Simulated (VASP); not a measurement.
Computed with PBE GGA with spin-orbit coupling, VASP's PBE PAW potentials (set 64) (plane waves; VASP).

A VASP calculation is set up with these files.

INCAR:
```
ALGO = Normal
EDIFF = 1E-6
ENCUT = 400
GGA = PE
GGA_COMPAT = .FALSE.
ISMEAR = 0
LASPH = .TRUE.
LCHARG = .FALSE.
LMAXMIX = 4
LREAL = .FALSE.
LSORBIT = .TRUE.
LWAVE = .TRUE.
MAGMOM = 0 0 0 0 0 0 0 0 0 0 0 0 0 0 0 0 0 0 0 0 0 0 0 0
NELM = 100
PREC = Accurate
SIGMA = 0.05
SYSTEM = In4AsSb3
```

**KPOINTS**
```
Automatic mesh
0
Gamma
4 4 4
0 0 0
```

POSCAR:
```
In4AsSb3
1
    6.5273519389     0.0000000000     0.0000000000
    0.0000000000     6.5273519389     0.0000000000
    0.0000000000     0.0000000000     6.5273519389
In Sb As
4 3 1
Direct
  0.0084008333   0.9915991667   0.9915991667
  0.4915991667   0.5084008333   0.9915991667
  0.4915991667   0.9915991667   0.5084008333
  0.0084008333   0.5084008333   0.5084008333
  0.2500000000   0.2500000000   0.2500000000
  0.7500000000   0.7500000000   0.2500000000
  0.7500000000   0.2500000000   0.7500000000
  0.2500000000   0.7500000000   0.7500000000
```

POTCAR, in this order: In_d Sb As (PBE.64 set). Program: vasp_ncl.

Task: What will the output report for the number of irreducible k-points (NKPTS), largest plane-wave count, number of space-group operations, FFT grid (NGX, NGY, NGZ)?

Result: 
The number of irreducible k-points (NKPTS) is 11. The largest plane-wave count is 10156. The number of space-group operations is 24 and the FFT grid (NGX, NGY, NGZ) is 48 × 48 × 48.
